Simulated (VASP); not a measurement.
VASP ran on this input.

File KPOINTS:
```
kpoints
0
gamma
 6 6 6
```

File POSCAR:
```
TlI
1.0
  4.2808513812   0.0000000000   0.0000000000
  0.0000000000   4.2808513812   0.0000000000
  0.0000000000   0.0000000000   4.2808513812
Tl I
1 1
Direct
  0.0000000000   0.0000000000   0.0000000000
  0.5000000000   0.5000000000   0.5000000000
```

INCAR:
```
# general
SYSTEM   =  TlI
PREC     =  Accurate
ENCUT    =  400   # plane-wave cut-off (eV)
LREAL    =  .FALSE.   # projection in real space or not
LASPH    =  .TRUE.

# electronic loop
EDIFF    =  1E-6   # SCF stop (eV)
NELM     =  100   # most electronic steps
ALGO     =  Normal   # blocked Davidson
LMAXMIX  =  4

# smearing
ISMEAR   =  0
SIGMA    =  0.05   # width (eV)

# functional
GGA      =  PE   # PBE

# output
LWAVE    =  .TRUE.
LCHARG   =  .FALSE.
```

POTCAR, in this order: Tl_d I (PBE.64 set). Program: vasp_std.

Task: Write an equivalent input for the unnamed code.

Result: One equivalent input (not run):
Unnamed-code input:
```yaml
crystal:
  lattice:
    - [4.2808514, 0.0000000, 0.0000000]
    - [0.0000000, 4.2808514, 0.0000000]
    - [0.0000000, 0.0000000, 4.2808514]
  atoms:
    - { symbol: Tl, position: [0.0000000, 0.0000000, 0.0000000] }
    - { symbol: I, position: [0.5000000, 0.5000000, 0.5000000] }
kpoints:
  mp_grid: { grid: [6, 6, 6] }
hamiltonian:
  xc: pbe
  pseudopotentials: { kind: paw }
scf:
  occupations: { method: gaussian, width: 0.05 }
  max_iter: 100
output: { forces: true, stress: true, eigenvalues: true }
```
What does not carry over: each code has its own PAW files, so the cut-off isn't converted (ENCUT is set for VASP's; basis.ecutwfc is left out, and the unnamed code then takes the one that its files recommend); the unnamed code stops its SCF on the density residual and VASP on the energy change (EDIFF).

The structure comes from a computed database's TlI entry (Pm-3m); how it stands against other phases isn't given here. It was relaxed first.
